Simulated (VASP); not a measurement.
Calculation: PBE GGA, VASP's PBE PAW potentials (set 64) (plane waves; VASP).

Input for VASP

### POSCAR
```
Ag
1
    0.0000000000     1.9867440000     2.0858840000
    2.0617260000     0.0000000000     2.0858840000
    2.0617260000     1.9867440000     0.0000000000
Ag
1
Direct
  0.0000000000   0.0000000000   0.0000000000
```

**INCAR**
```
# general
SYSTEM  = Ag
PREC    = Accurate
ENCUT   = 400
LREAL   = F
LASPH   = T

# electronic loop
EDIFF   = 1E-6
NELM    = 100
ALGO    = Normal
LMAXMIX = 4

# smearing
ISMEAR  = 1
SIGMA   = 0.1

# functional
GGA     = PE

# ions
ISIF    = 2

# output
LWAVE   = F
LCHARG  = F
```

KPOINTS:
```
Regular mesh
0
gamma
  14 14 14
0 0 0
```

POTCAR, in this order: Ag (PBE.64 set). Program: vasp_std.

Output of the run:

File OSZICAR:
```
       N       E                     dE             d eps       ncg     rms          rms(c)
DAV:   1     0.338094826167E+02    0.33809E+02   -0.49386E+03  8544   0.879E+02
DAV:   2    -0.269167362988E+01   -0.36501E+02   -0.34507E+02  7890   0.178E+02
DAV:   3    -0.295994355613E+01   -0.26827E+00   -0.26822E+00  8861   0.183E+01
DAV:   4    -0.296048258518E+01   -0.53903E-03   -0.53902E-03  8477   0.767E-01
DAV:   5    -0.296048620005E+01   -0.36149E-05   -0.36144E-05  8502   0.573E-02    0.520E+00
DAV:   6    -0.271633820269E+01    0.24415E+00   -0.11466E+00  7855   0.116E+01    0.337E+00
DAV:   7    -0.270798221790E+01    0.83560E-02   -0.10507E-02  8323   0.110E+00    0.189E+00
DAV:   8    -0.270502857252E+01    0.29536E-02   -0.66002E-04  7930   0.246E-01    0.763E-02
DAV:   9    -0.270503615911E+01   -0.75866E-05   -0.64047E-06  8873   0.240E-02    0.144E-02
DAV:  10    -0.270504298271E+01   -0.68236E-05   -0.35999E-06  8380   0.233E-02    0.714E-03
DAV:  11    -0.270504255601E+01    0.42670E-06   -0.76494E-08  4035   0.303E-03
   1 F= -.27050426E+01 E0= -.27049915E+01  d E =-.153252E-03
```

**OUTCAR**
```
------------------------ aborting loop because EDIFF is reached ----------------------------------------
  FORCE on cell =-STRESS in cart. coord.  units (eV):
  Direction    XX          YY          ZZ          XY          YZ          ZX
  --------------------------------------------------------------------------------------
  Total        0.4197488      0.5082302      0.3541170     -0.0000000      0.0000000      0.0000000
  in kB       39.3556413     47.6516619     33.2020088     -0.0000000      0.0000000      0.0000000
  external PRESSURE =      40.0697707 kB  Pullay stress =       0.0000000 kB
  volume of cell :       17.09
      direct lattice vectors                 reciprocal lattice vectors
     0.000000000  1.986744000  2.085884000    -0.242515252  0.251668056  0.239706523
     2.061726000  0.000000000  2.085884000     0.242515252 -0.251668056  0.239706523
     2.061726000  1.986744000  0.000000000     0.242515252  0.251668056 -0.239706523
 POSITION                                       TOTAL-FORCE (eV/Angst)
 -----------------------------------------------------------------------------------
      0.00000      0.00000      0.00000         0.000000      0.000000      0.000000
 -----------------------------------------------------------------------------------
    total drift:                               -0.000000     -0.000000     -0.000000
  FREE ENERGIE OF THE ION-ELECTRON SYSTEM (eV)
  ---------------------------------------------------
  free  energy   TOTEN  =        -2.7050425560 eV

  energy  without entropy=       -2.7048893040  energy(sigma->0) =       -2.70499147
```
(Selected blocks of OUTCAR.)

The compound is Ag in the fcc structure. The cell was not relaxed at this level, and the lattice is strained from cubic to face-centred orthorhombic.
